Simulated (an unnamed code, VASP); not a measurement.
# SiTe2: VASP beside the unnamed code, part 2 of 2

One calculation is typed for both programs; each brings its own data sets. How far apart do they land? The cell is taken from a series of runs on this material, whose earlier steps may have relaxed, scaled, displaced or heated it; both programs get it as it stands.

VASP 6.6.1 and the unnamed code.

So far: Set-up; VASP: zone-centre phonons, PBE.

## (3) the unnamed code: zone-centre phonons, PBE

Level of this step: the unnamed code beside VASP: Kohn-Sham DFT, plane waves, PBE (unnamed code).

The unnamed code runs on its PAW soft_1 files.

The same cell, functional, mesh and smearing now go to the unnamed code, which takes its cutoff from its data sets.

input.yaml

```yaml
crystal:
  lattice:
    - [3.6853824772, 0.0, 0.0]
    - [-1.8426912386, 3.0986746096, 0.0]
    - [0.0, 0.0, 31.0]
  atoms:
    - { symbol: Si, position: [0.3306349752, 0.6612699504, 0.3225806452] }
    - { symbol: Te, position: [0.6680158457, 0.3360316915, 0.3835011921] }
    - { symbol: Te, position: [0.6680158457, 0.3360316915, 0.2616600983] }
  periodic: [true, true, false]
kpoints:
  mp_grid: { grid: [15, 15, 1] }
hamiltonian:
  xc: pbe
  pseudopotentials: { kind: paw, paw: { folder: soft_1 } }
scf:
  occupations: { method: methfessel_paxton, width: 0.2 }
output:
  eigenvalues: true
phonons:
  method: dfpt
```

Run with:

```console
> dft run input.yaml --threads 4 --pin off --max-ram 16384MiB --backend cpu --events-out ev --progress --plain --runs-dir out
```

Numbers of over 12 decimals in the logs are rounded to 6 here.

What it wrote:

```text
Warning: crystal.symmetry: narrowed to the stabiliser of the run's FFT grids — unitary ops 4 → 2. A phonons.method: dfpt run fills in the rows of the dynamical matrix that it does not solve by its symmetry operations, which is exact only for operations that map its FFT grids onto themselves: filled in by any other, the frequencies could depend on the order in which like atoms are typed, or, by more than the grids' own error, on where the crystal sits among the grids' points. Excluded: 2 operations. The run can therefore solve more perturbations, solve them on more k-points, or both, and cost more. [rest of the remark cut]
Engine: dft, aarch64-unknown-linux-gnu
Pseudopotentials: kind: paw
Pseudopotential: Si, paw, valence charge 4, recommended cutoff 420 eV (normal), soft_1/Si.paw
Pseudopotential: Te, paw, valence charge 16, recommended cutoff 420 eV (normal), soft_1/Te.paw
Functional definition: PBE
  parameter kappa = 0.804
  parameter beta = 0.066725
  exchange = pbe_x(kappa = kappa, mu = beta*pi^2/3)
  correlation = pbe_c(beta = beta)
Crystal: 3 atoms, lattice volume = 354.014 Å³
Basis set: ecut = 420 eV, 6843 PW (Γ), exchange–correlation on 50×50×432 points (8 copies of the dense FFT grid, shifted against one another)
Bands: 22, of which v1, the nominal top of the filled ones, is band 18 counted from 1 (17 counted from 0)
Symmetry: 4 space group operations
k-points: 64 of 225 (irreducible under 2 space group operations, time reversal used)
Non-local potential: Si, projectors of the file, l = 0: 2, l = 1: 2, l = 2: 1
Non-local potential: Te, projectors of the file, l = 0: 2, l = 1: 2, l = 2: 2, l = 3: 1
PAW form: soft (Blöchl's): semilocal exchange-correlation on the pseudo side does not see the compensation charge
PAW one-centre angular grid: Si, 110 points (default); XC on 64 Gauss nodes
PAW one-centre angular grid: Te, 590 points (default); XC on 64 Gauss nodes
Initial density: superposition of atomic densities (neutral atoms: chi_scale 0, normalization atom)
Initial wavefunctions: pseudopotential atomic-orbital guess
Functional: x = pbe(κ = 0.804, μ = 0.219515), c = pbe(β = 0.066725)
iter 1 solved again at ethr=1.40e-3 eV; its pass at ethr=3.10e-3 eV (dr2=5.04e-1 eV) is discarded
SCF iter   1: F=—  HF=-14595.104844 eV  |F-HF|=—  |Δ(HF+E_count)|=         —  Δρ=8.32e-3  dr2=5.23e-1  ethr=1.40e-3  ⟨swp⟩=1.4  Hψ=13061  notcnv=0
preconditioner: auto → LDOS  [metal: Δε(μ)=0.029 eV  Ē_g=7.864 eV  σ=0.200 eV  W_gap=0.12  n_scr=18 (ndim 8)  ℏωp=7.9 eV  f_vac=0.733  D(μ)=1.60/eV (n_scr^D=8)  β→1.0]
SCF iter   2: F=—  HF=-14595.042493 eV  |F-HF|=—  |Δ(HF+E_count)|=   6.24e-2  S|Δr|=    0.00e0  Δρ=2.90e-3  dr2=1.37e-1  ethr=1.40e-3  ⟨swp⟩=4.0  Hψ=3110  notcnv=0  defer=2
SCF iter   3: F=—  HF=-14595.024448 eV  |F-HF|=—  |Δ(HF+E_count)|=   1.80e-2  S|Δr|=    0.00e0  Δρ=1.21e-3  dr2=1.43e-2  ethr=3.81e-4  ⟨swp⟩=3.6  Hψ=3570  notcnv=0  defer=7
SCF iter   4: F=—  HF=-14595.021697 eV  |F-HF|=—  |Δ(HF+E_count)|=   2.75e-3  S|Δr|=    0.00e0  Δρ=1.67e-4  dr2=2.57e-4  ethr=3.98e-5  ⟨swp⟩=3.7  Hψ=3053  notcnv=0  defer=7
SCF iter   5: F=—  HF=-14595.021711 eV  |F-HF|=—  |Δ(HF+E_count)|=   1.44e-5  S|Δr|=    0.00e0  Δρ=4.15e-5  dr2=1.15e-5  ethr=7.13e-7  ⟨swp⟩=3.7  Hψ=2950  notcnv=0  defer=7
SCF iter   6: F=—  HF=-14595.021715 eV  |F-HF|=—  |Δ(HF+E_count)|=   3.85e-6  S|Δr|=    0.00e0  Δρ=6.37e-6  dr2=1.48e-7  ethr=3.18e-8  ⟨swp⟩=3.8  Hψ=3304  notcnv=0  defer=7
SCF iter   7: F=—  HF=-14595.021761 eV  |F-HF|=—  |Δ(HF+E_count)|=   4.60e-5  S|Δr|=    0.00e0  Δρ=1.57e-6  dr2=8.96e-9  ethr=4.11e-10  ⟨swp⟩=3.5  Hψ=3226  notcnv=0  defer=7
SCF iter   8: F=—  HF=-14595.021761 eV  |F-HF|=—  |Δ(HF+E_count)|=   2.81e-8  S|Δr|=    0.00e0  Δρ=5.47e-7  dr2=1.01e-9  ethr=2.49e-11  ⟨swp⟩=3.0  Hψ=2994  notcnv=0  defer=7
SCF iter   9: F=—  HF=-14595.021761 eV  |F-HF|=—  |Δ(HF+E_count)|=   2.41e-9  S|Δr|=    0.00e0  Δρ=1.50e-7  dr2=6.77e-11  ethr=2.80e-12  ⟨swp⟩=3.1  Hψ=3052  notcnv=0  defer=7
SCF iter  10: F=-14595.021761 eV  HF=-14595.021761 eV  |F-HF|=2.91e-11  |Δ(HF+E_count)|=  8.28e-10  S|Δr|=    0.00e0  Δρ=4.34e-8  dr2=6.92e-12  ethr=1.00e-12  ⟨swp⟩=16.3  Hψ=11832  notcnv=0
SCF 1 converged in 10 iterations: F = -14595.021761 eV  dr2 = 6.92e-12
  greatest PAW one-centre occupation: 0.998 electrons in one spin orbital (limit 2), on the Te atom at site 2 (counted from 0), in its partial waves of l = 2
DFPT response loops at Γ: preconditioner auto → none (partly filled bands, converged f_vac=0.736); β = 0.50; Broyden in place of MSR1
SCF converged after 10 iterations
Stability not checked: this state was not tested for a lower state beside it, because cold or Methfessel-Paxton smearing, or corrected tetrahedra, fill the levels in a way that the test cannot read (fill_not_monotonic; see scf.lower_state_search)
Free energy (F): -14595.021761 eV
Harris-Foulkes:  -14595.021761 eV  (|F-HF|=2.91e-11)
Internal energy: -14595.025462 eV  (E = F + TS)
E sigma→0 (E₀):  -14595.022686 eV
Entropy (-TS):   0.003701 eV (1.234 meV/atom)
Fermi energy:    -4.985789 eV
Step filling:    the computed levels leave a gap of 0.0339 eV = 0.2 smearing widths at the electron count; against every level under it full and every level over it empty, smearing changes F+E_penalty+E_count by +1.497 meV and its σ→0 estimate by +0.571 meV
--- Per-component energies (eV) ---
  E_band       = -992.983201
  E_kinetic    = 381.936668
  E_local      = -61010.500763  (includes V_loc(G=0)·N_el)
  E_nonlocal   = 152.262687
  E_hartree    = 30261.160422
  E_xc         = -300.441792
  E_vxc        = -250.174957  (∫ρ·V_xc dr)
  E_paw        = -9850.946790  (= ΣΔE_a)
  E_vpaw       = -788.827799  (= ΣTr[D̂ρ^β])
  E_aug_tail   = 0.000217  (compensation charges beyond the density's cutoff)
  E_ewald      = 25771.503889
  E_smearing   = 0.003701  (= −TS)
  E_closure    = -0.000000  (closes the sum)
  Σ components = -14595.021761   (vs F -14595.021761, Δ=0.00e0)
--- Band table (eV; the first three rows and the last of 64) ---
  k-point 0: bands = [... 14 lower, -4.7489, -4.4555, -3.7826, -3.5412, -3.3062, -1.6413 (-1.6413°), -1.4718, -0.9259]
  k-point 1: bands = [... 14 lower, -5.1842, -4.9136, -3.8017, -3.6532, -3.4400, -1.6860 (-1.6860°), -1.4896, -0.7704]
  k-point 2: bands = [... 14 lower, -6.3362, -5.2997, -4.8451, -3.9419, -3.3440, -2.0374, -1.1843, -0.5433]
  k-point 63: bands = [... 14 lower, -8.8088, -8.3098, -6.7067, -5.8228, -4.7552, -2.6895, -0.8022, -0.6296]
  ° read free of the cell's end (the report's vacuum.weakly_bound_levels)
--- Phonons (Γ-DFPT): 9 representative perturbations + reference, on 64 of 225 k-points (Σ response iterations 34) ---
  ASR residual: 7.454e-5 → 0.000e0 eV/Å²; symmetrization residual: 6.525e-6 eV/Å²
  The last average, over the group as it would stand without the narrowing to the FFT grids, took up to 3.654e-6 eV/Å² of the zone centre's force constants
  ASR residual per site (eV/Å²): 3.91e-5 7.42e-5 7.45e-5
  Γ frequencies (cm⁻¹): 0.00 0.00 0.00 45.27 45.33 114.50 131.18 146.53 151.91
  non-analytic LO–TO correction: not included (Born effective charges unavailable; polar crystals: no LO–TO splitting at Γ)
```

Wall time 2.2 min (4 threads of Arm Neoverse V2, shared host); peak memory 1.8 GiB.

In the SCF lines HF is the Harris–Foulkes energy and dr2 the Hartree energy of the density residual, in eV; the loop may stop once dr2 is under the threshold and the program's other checks hold. Hψ counts applications of the Hamiltonian.

## (4) Side by side

Known differences besides the potentials themselves: the unnamed code cuts the interaction across the vacuum, VASP repeats the sheet without a dipole correction; the data sets hold 36 valence electrons in the unnamed code (on its PAW soft_1 files) and 16 in VASP; the cutoff is 420 eV in the unnamed code and 500 eV in VASP. Total energies have different zeros and are not compared.

Compared:

```csv
quantity,unnamed code,VASP,difference
optical mode 1 (cm⁻¹),45.3,47.3,-2.1
optical mode 2 (cm⁻¹),45.3,49.3,-4.0
optical mode 3 (cm⁻¹),114.5,114.9,-0.34 %
optical mode 4 (cm⁻¹),131.2,134.9,-2.73 %
optical mode 5 (cm⁻¹),146.5,148.3,-1.17 %
optical mode 6 (cm⁻¹),151.9,153.1,-0.80 %
```

Modes are paired by rising frequency, not by their patterns, so a pair may set unlike modes beside each other; they are those without the splitting of longitudinal modes. Where the cell holds vacuum, a pressure given here is an average over it and none of the material.

## (5) Results

```json
{
 "r.m.s. difference of the optical zone-centre modes, each program's sorted by frequency (zone-centre phonons, PBE)": "2.5 cm⁻¹",
 "difference in optical mode 4 (zone-centre phonons, PBE)": "-2.7 %"
}
```

**Reading.** The r.m.s. difference of the optical zone-centre modes, each program's sorted by frequency is 2.5 cm⁻¹ (zone-centre phonons, PBE). The data sets hold unlike numbers of valence electrons (36 in the unnamed code and 16 in VASP), so part of the differences may come from the potentials. Among the rows given in per cent, the largest difference of the zone-centre phonons, PBE pair is in optical mode 4, -2.7 %. How closely two codes agree says nothing of how well the functional describes the real material.

[Lines on the potential files, build, host, timing and source positions are cut from VASP's logs without a mark.]

[Logs are printed without paths, hosts, clocks, repeated set-up lines and the standing remarks that a program may print on its own settings, such as how far it seeks lower states.]

[Hosts, paths, dates, database ids (printed as entryN), source tags and the programs' standing remarks are cut or masked in the printed files.]

[VASP runs that did not converge can be left out without a line of their own.]
